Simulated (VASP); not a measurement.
These are PBE GGA, VASP's PBE PAW potentials (set 64) (plane waves; VASP) values and carry that method's errors.

A VASP calculation is set up with these files.

**INCAR**
```
ALGO = Normal
EDIFF = 1E-8
ENCUT = 500
GGA = PE
ISMEAR = 0
LASPH = .TRUE.
LCHARG = .FALSE.
LREAL = .FALSE.
LWAVE = .TRUE.
NELM = 100
PREC = Normal
SIGMA = 0.01
SYSTEM = MgSe
```

File KPOINTS:
```
Automatic mesh
0
Gamma
4 4 4
0 0 0
```

POSCAR:
```
MgSe
2.730
  0.0000000000   1.0000000000   1.0000000000
  1.0000000000   0.0000000000   1.0000000000
  1.0000000000   1.0000000000   0.0000000000
Mg Se
1 1
Direct
  0.0000000000   0.0000000000   0.0000000000
  0.5000000000   0.5000000000   0.5000000000
```

POTCAR, in this order: Mg_sv_GW Se_GW (PBE.64 set). Program: vasp_std.

Output of the run:

### OSZICAR
```
       N       E                     dE             d eps       ncg     rms          rms(c)
DAV:   1     0.862606997923E+02    0.86261E+02   -0.88896E+03   232   0.178E+03
DAV:   2    -0.146233892646E+02   -0.10088E+03   -0.95943E+02   252   0.408E+02
DAV:   3    -0.213144943878E+02   -0.66911E+01   -0.64147E+01   256   0.861E+01
DAV:   4    -0.215427968485E+02   -0.22830E+00   -0.22820E+00   252   0.167E+01
DAV:   5    -0.215462122077E+02   -0.34154E-02   -0.34152E-02   256   0.149E+00    0.227E+01
DAV:   6    -0.215435547555E+02    0.26575E-02   -0.12397E-02   204   0.175E+00    0.140E+01
DAV:   7    -0.215544718228E+02   -0.10917E-01   -0.22827E-02   220   0.218E+00    0.183E-01
DAV:   8    -0.215545744029E+02   -0.10258E-03   -0.59945E-04   224   0.432E-01    0.638E-02
DAV:   9    -0.215547684525E+02   -0.19405E-03   -0.21562E-04   232   0.180E-01    0.319E-02
DAV:  10    -0.215547747954E+02   -0.63429E-05   -0.30698E-05   232   0.719E-02    0.159E-02
DAV:  11    -0.215547762998E+02   -0.15044E-05   -0.19673E-06   212   0.149E-02    0.697E-03
DAV:  12    -0.215547763964E+02   -0.96580E-07   -0.70491E-08   244   0.264E-03    0.318E-03
DAV:  13    -0.215547764804E+02   -0.84045E-07   -0.48843E-08   228   0.292E-03    0.673E-04
DAV:  14    -0.215547764868E+02   -0.63887E-08   -0.35946E-09   116   0.620E-04
   1 F= -.21554776E+02 E0= -.21554776E+02  d E =0.000000E+00
```

File OUTCAR:
```
------------------------ aborting loop because EDIFF is reached ----------------------------------------
  FORCE on cell =-STRESS in cart. coord.  units (eV):
  Direction    XX          YY          ZZ          XY          YZ          ZX
  --------------------------------------------------------------------------------------
  Total        0.4089198      0.4089198      0.4089198      0.0000000      0.0000000      0.0000000
  in kB       16.1001824     16.1001824     16.1001824      0.0000000      0.0000000      0.0000000
  external PRESSURE =      16.1001824 kB  Pullay stress =       0.0000000 kB
  volume of cell :       40.69
      direct lattice vectors                 reciprocal lattice vectors
     0.000000000  2.730000000  2.730000000    -0.183150183  0.183150183  0.183150183
     2.730000000  0.000000000  2.730000000     0.183150183 -0.183150183  0.183150183
     2.730000000  2.730000000  0.000000000     0.183150183  0.183150183 -0.183150183
 POSITION                                       TOTAL-FORCE (eV/Angst)
 -----------------------------------------------------------------------------------
      0.00000      0.00000      0.00000        -0.000000      0.000000     -0.000000
      2.73000      2.73000      2.73000         0.000000     -0.000000      0.000000
 -----------------------------------------------------------------------------------
    total drift:                                0.000000     -0.000000     -0.000000
  FREE ENERGIE OF THE ION-ELECTRON SYSTEM (eV)
  ---------------------------------------------------
  free  energy   TOTEN  =       -21.5547764868 eV

  energy  without entropy=      -21.5547764868  energy(sigma->0) =      -21.55477649
```
(Selected blocks of OUTCAR.)

**OUTCAR**
```
 val. band max:        3.4913980940   @ k =   0.0000   0.0000   0.0000

 cond. band min:       5.2629234109   @ k =   0.5000   0.5000   0.0000


 Fermi energy:         3.7178116847

 k-point     1 :       0.0000    0.0000    0.0000
  band No.  band energies     occupation
      1     -71.9130      2.00000
      2     -38.6696      2.00000
      3     -38.6695      2.00000
      4     -38.6695      2.00000
      5      -9.4233      2.00000
      6       3.4914      2.00000
      7       3.4914      2.00000
      8       3.4914      2.00000
      9       6.0343      0.00000
     10      10.8799      0.00000
     11      10.8799      0.00000
     12      10.8799      0.00000

 k-point     2 :       0.2500    0.0000    0.0000
  band No.  band energies     occupation
      1     -71.9122      2.00000
      2     -38.6711      2.00000
      3     -38.6697      2.00000
      4     -38.6697      2.00000
      5      -8.9344      2.00000
      6       0.4792      2.00000
      7       3.1732      2.00000
      8       3.1732      2.00000
      9       7.5781      0.00000
     10      10.5380      0.00000
     11      10.5382      0.00000
     12      11.2230      0.00000

 k-point     3 :       0.5000    0.0000    0.0000
  band No.  band energies     occupation
      1     -71.9139      2.00000
      2     -38.6727      2.00000
      3     -38.6699      2.00000
      4     -38.6698      2.00000
      5      -8.3029      2.00000
      6      -1.4479      2.00000
      7       2.9108      2.00000
      8       2.9108      2.00000
      9       7.2914      0.00000
     10       9.5677      0.00000
     11       9.5678      0.00000
     12      12.0669      0.00000

 k-point     4 :       0.2500    0.2500    0.0000
  band No.  band energies     occupation
      1     -71.9124      2.00000
      2     -38.6709      2.00000
      3     -38.6702      2.00000
      4     -38.6701      2.00000
      5      -8.7816      2.00000
      6       0.7528      2.00000
...
```

The compound is MgSe in the rock salt structure. The cell was not relaxed at this level. The k-mesh is coarse (spacing up to 0.50 per Å, 2π included), so the numbers may not be converged in it.
